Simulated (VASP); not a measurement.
Calculation: PBEsol GGA with spin-orbit coupling, VASP's PBE PAW potentials (set 64) (plane waves; VASP 6.6.1).

A VASP calculation is set up with these files.

### POSCAR
```
TlBiS2
7.2360460
  0.2817859114   0.1626891700   1.0000000165
 -0.2817859114   0.1626891700   1.0000000165
  0.0000000000  -0.3253783399   1.0000000165
Tl Bi S
1 1 2
direct
  0.5000000000   0.5000000000   0.5000000000
  0.0000000000   0.0000000000   0.0000000000
  0.2610122577   0.2610122577   0.2610122577
  0.7389877423   0.7389877423   0.7389877423
```

**INCAR**
```
! general
SYSTEM    =TlBiS2
PREC      =Accurate
ENCUT     =400
LREAL     =.FALSE.
LASPH     =.TRUE.   ! aspherical one-centre terms

! electronic loop
EDIFF     =1E-6   ! SCF stop (eV)
NELM      =100
ALGO      =Normal   ! blocked Davidson
LMAXMIX   =4   ! l cut-off of mixed one-centre charges

! smearing
ISMEAR    =0
SIGMA     =0.05

! functional
GGA       =PS
GGA_COMPAT=.FALSE.

! spin
MAGMOM    =0 0 0 0 0 0 0 0 0 0 0 0
LSORBIT   =.TRUE.

! output
LWAVE     =.FALSE.
LCHARG    =.FALSE.
```

**KPOINTS_OPT**
```
k-points along high-symmetry lines
7
Line-mode
Reciprocal
  0.000000   0.000000   0.000000 ! GAMMA
  0.500000   0.500000   0.500000 ! T

  0.500000   0.500000   0.500000 ! T
  0.816121   0.183879   0.500000 ! H_2

  0.500000  -0.183879   0.183879 ! H_0
  0.500000   0.000000   0.000000 ! L

  0.500000   0.000000   0.000000 ! L
  0.000000   0.000000   0.000000 ! GAMMA

  0.000000   0.000000   0.000000 ! GAMMA
  0.341940  -0.341940   0.000000 ! S_0

  0.658060   0.000000   0.341940 ! S_2
  0.500000   0.000000   0.500000 ! F

  0.500000   0.000000   0.500000 ! F
  0.000000   0.000000   0.000000 ! GAMMA
```

### KPOINTS
```
Automatic mesh
0
Gamma
6 6 6
0 0 0
```

POTCAR, in this order: Tl_d Bi_d S (PBE.64 set). Program: vasp_ncl.

What VASP printed:

### OSZICAR
```
       N       E                     dE             d eps       ncg     rms          rms(c)
DAV:   1     0.329746906177E+03    0.32975E+03   -0.16831E+04  3072   0.140E+03
DAV:   2     0.208654990300E+02   -0.30888E+03   -0.29755E+03  3288   0.385E+02
DAV:   3    -0.169538099097E+02   -0.37819E+02   -0.35875E+02  3792   0.142E+02
DAV:   4    -0.188011174934E+02   -0.18473E+01   -0.18183E+01  3680   0.316E+01
DAV:   5    -0.188879114801E+02   -0.86794E-01   -0.86713E-01  4640   0.693E+00    0.743E+00
DAV:   6    -0.181693876966E+02    0.71852E+00   -0.16880E+00  4024   0.831E+00    0.529E+00
DAV:   7    -0.181853744164E+02   -0.15987E-01   -0.37957E-01  3520   0.286E+00    0.269E+00
DAV:   8    -0.181828205012E+02    0.25539E-02   -0.17729E-02  3848   0.125E+00    0.124E+00
DAV:   9    -0.181832919527E+02   -0.47145E-03   -0.32497E-03  3520   0.440E-01    0.134E-01
DAV:  10    -0.181831515072E+02    0.14045E-03   -0.68529E-04  4144   0.233E-01    0.669E-02
DAV:  11    -0.181832451464E+02   -0.93639E-04   -0.27084E-04  3528   0.973E-02    0.255E-02
DAV:  12    -0.181832515721E+02   -0.64258E-05   -0.20619E-05  4376   0.427E-02    0.133E-02
DAV:  13    -0.181832518674E+02   -0.29526E-06   -0.19736E-06  3192   0.129E-02
   1 F= -.18183252E+02 E0= -.18183235E+02  d E =-.329680E-04  mag=     0.0000    -0.0000    -0.0000
       N       E                     dE             ncg
       N       E                     dE             ncg
```

File OUTCAR:
```
------------------------ aborting loop because EDIFF is reached ----------------------------------------
  FORCE on cell =-STRESS in cart. coord.  units (eV):
  Direction    XX          YY          ZZ          XY          YZ          ZX
  --------------------------------------------------------------------------------------
  Total        0.1048716      0.1048716     -0.2164251      0.0000000     -0.0000000      0.0000000
  in kB        1.6122607      1.6122607     -3.3272477      0.0000000     -0.0000000      0.0000000
  external PRESSURE =      -0.0342421 kB  Pullay stress =       0.0000000 kB
  volume of cell :      104.22
      direct lattice vectors                 reciprocal lattice vectors
     2.039015817  1.177226317  7.236046120     0.245216342  0.141575723  0.046065673
    -2.039015817  1.177226317  7.236046120    -0.245216342  0.141575723  0.046065673
     0.000000000 -2.354452635  7.236046120     0.000000000 -0.283151445  0.046065673
  FREE ENERGIE OF THE ION-ELECTRON SYSTEM (eV)
  ---------------------------------------------------
  free  energy   TOTEN  =       -18.1832518674 eV

  energy  without entropy=      -18.1832188993  energy(sigma->0) =      -18.18323538

 Ion:    1  E_soc:     -0.4292559

 Ion:    2  E_soc:     -1.2517586

 Ion:    3  E_soc:     -0.0034477

 Ion:    4  E_soc:     -0.0034477
```
(Selected blocks of OUTCAR.)

### OUTCAR
```
 val. band max:        5.4032638141   @ k =   0.0000   0.0000   0.0000

 cond. band min:       5.5698644410   @ k =   0.5000   0.5000   0.0000


 Fermi energy:         5.4806677795

 k-point     1 :       0.0000    0.0000    0.0000
  band No.  band energies     occupation
      1     -19.1345      1.00000
      2     -19.1345      1.00000
      3     -19.1311      1.00000
      4     -19.1311      1.00000
      5     -16.1817      1.00000
      6     -16.1817      1.00000
      7     -16.1684      1.00000
      8     -16.1684      1.00000
      9     -16.1639      1.00000
     10     -16.1639      1.00000
     11      -8.7897      1.00000
     12      -8.7897      1.00000
     13      -6.9611      1.00000
     14      -6.9611      1.00000
     15      -6.5203      1.00000
     16      -6.5203      1.00000
     17      -6.4689      1.00000
     18      -6.4689      1.00000
     19      -4.3930      1.00000
     20      -4.3930      1.00000
     21      -4.3322      1.00000
     22      -4.3322      1.00000
     23      -4.3051      1.00000
     24      -4.3051      1.00000
     25      -3.6910      1.00000
     26      -3.6910      1.00000
     27       0.0802      1.00000
     28       0.0802      1.00000
     29       2.7753      1.00000
     30       2.7753      1.00000
     31       3.2162      1.00000
     32       3.2162      1.00000
     33       3.3676      1.00000
     34       3.3676      1.00000
     35       3.7853      1.00000
     36       3.7853      1.00000
     37       3.8063      1.00000
     38       3.8063      1.00000
     39       5.4033      0.98571
     40       5.4033      0.98571
     41       5.5947      0.00063
     42       5.5947      0.00063
     43       7.0582      0.00000
     44       7.0582      0.00000
     45       7.9326      0.00000
     46       7.9326      0.00000
     47      10.1667      0.00000
     48      10.1667      0.00000

 k-point     2 :       0.1667    0.0000    0.0000
  band No.  band energies     occupation
...
```

The structure comes from a computed database's TlBiS2 entry (R-3m); how it stands against other phases isn't given here. It was relaxed first.
